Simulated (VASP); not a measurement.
Computed with PBEsol GGA, VASP's PBE PAW potentials (set 64) (plane waves; VASP).

VASP input:

### INCAR
```
! general
SYSTEM  = CoAl
PREC    = Normal
ENCUT   = 400   ! plane-wave cut-off (eV)
LREAL   = .FALSE.
LASPH   = .TRUE.

! electronic loop
EDIFF   = 1E-5   ! SCF stop (eV)
NELM    = 100   ! most electronic steps
NELMIN  = 4
ALGO    = Fast
LMAXMIX = 4

! smearing
ISMEAR  = 1
SIGMA   = 0.1   ! width (eV)

! functional
GGA     = PS   ! PBEsol

! ions
IBRION  = 2   ! conjugate gradients
NSW     = 20
ISIF    = 2   ! forces and stress, cell fixed
EDIFFG  = -0.03   ! ionic stop

! output
LWAVE   = .FALSE.
LCHARG  = .FALSE.
```

POSCAR:
```
CoAl
1.0
  2.8230757235   0.0000000000   0.0000000000
  0.0000000000   2.8230757235   0.0000000000
  0.0000000000   0.0000000000   2.8230757235
Al Co
1 1
Direct
  0.5000000000   0.5000000000   0.5000000000
  0.0000000000   0.0000000000   0.0000000000
```

File KPOINTS:
```
K-points
0
G
  14 14 14
0 0 0
```

POTCAR, in this order: Al Co (PBE.64 set). Program: vasp_std.

Output

**OSZICAR**
```
       N       E                     dE             d eps       ncg     rms          rms(c)
DAV:   1     0.300496322315E+02    0.30050E+02   -0.45508E+03  2440   0.102E+03
DAV:   2    -0.138907191106E+02   -0.43940E+02   -0.41505E+02  2422   0.177E+02
DAV:   3    -0.149823257363E+02   -0.10916E+01   -0.10829E+01  2908   0.358E+01
DAV:   4    -0.150019525219E+02   -0.19627E-01   -0.19620E-01  2920   0.444E+00
DAV:   5    -0.150025646085E+02   -0.61209E-03   -0.61208E-03  2826   0.769E-01    0.135E+01
RMM:   6    -0.176848862332E+02   -0.26823E+01   -0.30154E+01  2413   0.887E+01    0.190E+01
RMM:   7    -0.130881440948E+02    0.45967E+01   -0.10169E+01  2400   0.528E+01    0.248E+00
RMM:   8    -0.130967343920E+02   -0.85903E-02   -0.79762E-02  2400   0.301E+00    0.134E+00
RMM:   9    -0.130877962570E+02    0.89381E-02   -0.42074E-02  2400   0.142E+00    0.537E-01
RMM:  10    -0.130834268283E+02    0.43694E-02   -0.80846E-03  2432   0.145E+00    0.154E-01
RMM:  11    -0.130834193622E+02    0.74661E-05   -0.13927E-03  2482   0.304E-01    0.450E-02
RMM:  12    -0.130834293398E+02   -0.99776E-05   -0.34043E-04  2592   0.153E-01    0.488E-02
RMM:  13    -0.130834322790E+02   -0.29392E-05   -0.54034E-05  2084   0.645E-02
   1 F= -.13083432E+02 E0= -.13083821E+02  d E =-.130834E+02
```

### OUTCAR
```
------------------------ aborting loop because EDIFF is reached ----------------------------------------
  FORCE on cell =-STRESS in cart. coord.  units (eV):
  Direction    XX          YY          ZZ          XY          YZ          ZX
  --------------------------------------------------------------------------------------
  Total       -0.0394841     -0.0394841     -0.0394841      0.0000000     -0.0000000      0.0000000
  in kB       -2.8116747     -2.8116747     -2.8116747      0.0000000     -0.0000000      0.0000000
  external PRESSURE =      -2.8116747 kB  Pullay stress =       0.0000000 kB
  volume of cell :       22.50
      direct lattice vectors                 reciprocal lattice vectors
     2.823075724  0.000000000  0.000000000     0.354223584  0.000000000  0.000000000
     0.000000000  2.823075724  0.000000000     0.000000000  0.354223584  0.000000000
     0.000000000  0.000000000  2.823075724     0.000000000  0.000000000  0.354223584
 POSITION                                       TOTAL-FORCE (eV/Angst)
 -----------------------------------------------------------------------------------
      1.41154      1.41154      1.41154         0.000000      0.000000      0.000000
      0.00000      0.00000      0.00000         0.000000      0.000000      0.000000
 -----------------------------------------------------------------------------------
    total drift:                               -0.000000     -0.000000     -0.000000
  FREE ENERGIE OF THE ION-ELECTRON SYSTEM (eV)
  ---------------------------------------------------
  free  energy   TOTEN  =       -13.0834322790 eV

  energy  without entropy=      -13.0845993104  energy(sigma->0) =      -13.08382129

 reached required accuracy - stopping structural energy minimisation
```
(Selected blocks of OUTCAR.)

File OUTCAR:
```
 val. band max:       10.8340070841   @ k =   0.5000   0.3571   0.0714

 cond. band min:      10.9116753939   @ k =   0.5000   0.2857   0.0000


 Fermi energy:        10.8669722697

 k-point     1 :       0.0000    0.0000    0.0000
  band No.  band energies     occupation
      1      -0.4304      2.00000
      2       7.7202      2.00000
      3       7.7202      2.00000
      4       9.9833      2.00000
      5       9.9833      2.00000
      6       9.9833      2.00000
      7      16.9384      0.00000
      8      16.9384      0.00000
      9      16.9384      0.00000
     10      19.7045      0.00000

 k-point     2 :       0.0714    0.0000    0.0000
  band No.  band energies     occupation
      1      -0.3316      2.00000
      2       7.7121      2.00000
      3       7.7482      2.00000
      4       9.9290      2.00000
      5       9.9290      2.00000
      6       9.9891      2.00000
      7      15.9998      0.00000
      8      17.0767      0.00000
      9      17.0767      0.00000
     10      19.6897      0.00000

 k-point     3 :       0.1429    0.0000    0.0000
  band No.  band energies     occupation
      1      -0.0369      2.00000
      2       7.6598      2.00000
      3       7.8278      2.00000
      4       9.7828      2.00000
      5       9.7828      2.00000
      6      10.0056      2.00000
      7      14.4420      0.00000
      8      17.4745      0.00000
      9      17.4745      0.00000
     10      19.6431      0.00000

 k-point     4 :       0.2143    0.0000    0.0000
  band No.  band energies     occupation
      1       0.4481      2.00000
      2       7.4732      2.00000
      3       7.9461      2.00000
      4       9.5870      2.00000
      5       9.5870      2.00000
      6      10.0290      2.00000
      7      13.0054      0.00000
      8      18.0922      0.00000
      9      18.0922      0.00000
     10      19.5696      0.00000

 k-point     5 :       0.2857    0.0000    0.0000
...
```

The compound is CoAl in the CsCl type structure. It was relaxed first. It is a metal: the "val. band max" and "cond. band min" in the output are only the levels on this k-mesh just below and above the Fermi energy, not the edges of a real gap. The run is not spin-polarised, so no magnetic state was tried.
